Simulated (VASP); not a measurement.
Here is a VASP 6.6.1 calculation.

The input INCAR:

```
SYSTEM = KH
PREC = Accurate ; ENCUT = 520
EDIFF = 1E-6 ; ISMEAR = -1
SIGMA = 0.05 ; LREAL = .False.
LASPH = .True. ; NELM = 60
ALGO = Fast ; ISIF = 2
LWAVE = .False. ; LCHARG = .False.
GGA = PS ; IBRION = 2
NSW = 60 ; EDIFFG = -0.02
```

File KPOINTS:

```
regular mesh
0
Gamma
  8 8 8
  0 0 0
```

File POSCAR:

```
KH
1.0
   -2.4545500000      2.4545500000      2.2201800000
    2.4545500000     -2.4545500000      2.2201800000
    2.4545500000      2.4545500000     -2.2201800000
K H
1 1
Selective dynamics
Direct
    0.0000000000      0.0000000000      0.0000000000  F F F
    0.2500000000      0.7500000000      0.5000000000  T T T
```

Potentials or basis: VASP PAW PBE potentials, release 64 (K_sv, H).

Command:

```console
$ cat potpaw_PBE.64/K_sv/POTCAR potpaw_PBE.64/H/POTCAR > POTCAR
$ mpirun -np 1 vasp_std > vasp.out
```

(1) Estimate the band gap on the k mesh.

## Answers

(1) 3.16 eV, indirect (least direct gap 3.28 eV).

Caveat: the relaxation stopped at its first step, so nothing moved.

Timing: the PBEsol relaxation behind this (2 atoms in its input) took 13 s (wall time) on one MPI rank of Intel Xeon 6975P-C (Granite Rapids). The host was shared, so the time is rough.
